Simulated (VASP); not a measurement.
Consider the following.

```
CELL_PARAMETERS angstrom
      0.00000     2.40822     2.40822
      2.40822     0.00000     2.40822
      2.40822     2.40822     0.00000
ATOMIC_POSITIONS crystal
  B  0.00000 0.00000 0.00000
  As 0.25000 0.25000 0.25000
```

These are PBE GGA, VASP's PBE PAW potentials (set 64) (plane waves; VASP) values and carry that method's errors. Settings: 600 eV cut-off, 10×10×10 Γ-centred mesh, Gaussian smearing of 0.050 eV, potentials B As.

Stress in GPa, positive for a compressed cell; the cube axes lie along x, y and z, and the ions stay on their sites.

| strain | σxx | σyy | σzz |
|---|---|---|---|
| none | 0.00 | 0.00 | 0.00 |
| εxx = +2.0 %, εyy = +2.0 %, εzz = +2.0 % | -6.92 | -6.92 | -6.92 |
| εyy = -2.0 % | 1.43 | 5.45 | 1.43 |
| εxx = -1.5 %, εyy = -1.5 %, εzz = -1.5 % | 6.57 | 6.57 | 6.57 |

**Question.** Fit C11 and C12 to these rows, and predict the stress for εxx = +4.0 %, εyy = +4.0 %.

**Answer.** Least squares on Δσ_i = −C11 ε_i − C12 (ε_j + ε_k) over all components shown gives C11 = 261 GPa and C12 = 60 GPa, and so σxx, σyy, σzz = -12.85, -12.85, -4.81 GPa. The run gave -11.08, -11.08, -4.17 GPa; the difference holds the non-linear terms and numerical noise.

Left out are shears, moved atoms, failed runs and, from the fit, strains over 2.5 %.

The compound is BAs in the zinc blende structure.
